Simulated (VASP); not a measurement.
A convergence study with VASP on As (a7): a few settings are varied, all else stays as given below, so the limit is that of these other settings. The cell's lengths are 1 % over those of the tabulated start and one atom is moved, so it is off equilibrium.

```xyz
2
Lattice="3.7172 -1.8988 0.0000 3.7172 1.8988 0.0000 2.7472 0.0000 3.1425" Properties=species:S:1:pos:R:3 pbc="T T T"
As     2.3112     0.0000     0.7134
As     7.9309     0.0000     2.4292
```

These are PBE GGA, VASP's PBE PAW potentials (set 64) (plane waves; VASP) values and carry that method's errors. The last row used: ADDGRID = .TRUE., 500 eV cut-off, 13×13×13 Γ-centred mesh, first-order Methfessel-Paxton smearing of 0.10 eV, potentials As.

| setting | E (eV/atom) | pressure (GPa) | largest force (eV/Å) | plane waves |
|---|---|---|---|---|
| ADDGRID = unset, ENCUT = 200, PREC = Low | -4.6583 | 2.25 | 0.636 | 308 |
| ADDGRID = unset, ENCUT = 200, PREC = Normal | -4.6582 | 2.26 | 0.636 | 308 |
| ADDGRID = .TRUE., ENCUT = 200, PREC = Normal | -4.6582 | 2.25 | 0.636 | 308 |
| ADDGRID = unset, ENCUT = 200, PREC = Accurate | -4.6574 | 2.24 | 0.636 | 308 |
| ADDGRID = .TRUE., ENCUT = 200, PREC = Accurate | -4.6574 | 2.24 | 0.636 | 308 |
| ADDGRID = unset, ENCUT = 300, PREC = Low | -4.6595 | 2.65 | 0.621 | 544 |
| ADDGRID = unset, ENCUT = 300, PREC = Normal | -4.6595 | 2.65 | 0.620 | 544 |
| ADDGRID = .TRUE., ENCUT = 300, PREC = Normal | -4.6595 | 2.65 | 0.620 | 544 |
| ADDGRID = unset, ENCUT = 300, PREC = Accurate | -4.6595 | 2.65 | 0.620 | 544 |
| ADDGRID = .TRUE., ENCUT = 300, PREC = Accurate | -4.6595 | 2.65 | 0.620 | 544 |
| ADDGRID = unset, ENCUT = 400, PREC = Low | -4.6596 | 2.63 | 0.619 | 823 |
| ADDGRID = unset, ENCUT = 400, PREC = Normal | -4.6596 | 2.63 | 0.619 | 823 |
| ADDGRID = .TRUE., ENCUT = 400, PREC = Normal | -4.6596 | 2.63 | 0.619 | 823 |
| ADDGRID = unset, ENCUT = 400, PREC = Accurate | -4.6596 | 2.63 | 0.619 | 823 |
| ADDGRID = .TRUE., ENCUT = 400, PREC = Accurate | -4.6596 | 2.63 | 0.619 | 823 |
| ADDGRID = unset, ENCUT = 500, PREC = Low | -4.6597 | 2.65 | 0.619 | 1137 |
| ADDGRID = unset, ENCUT = 500, PREC = Normal | -4.6597 | 2.65 | 0.619 | 1137 |
| ADDGRID = .TRUE., ENCUT = 500, PREC = Normal | -4.6597 | 2.65 | 0.619 | 1137 |
| ADDGRID = unset, ENCUT = 500, PREC = Accurate | -4.6597 | 2.65 | 0.619 | 1137 |
| ADDGRID = .TRUE., ENCUT = 500, PREC = Accurate | -4.6597 | 2.65 | 0.619 | 1137 |

Left out are rungs that failed or repeat a setting and relaxations that didn't move; long series are thinned to 24 rows.

The compound is As in the a7 structure. The cell was not relaxed at this level, it is distorted from the ideal structure.
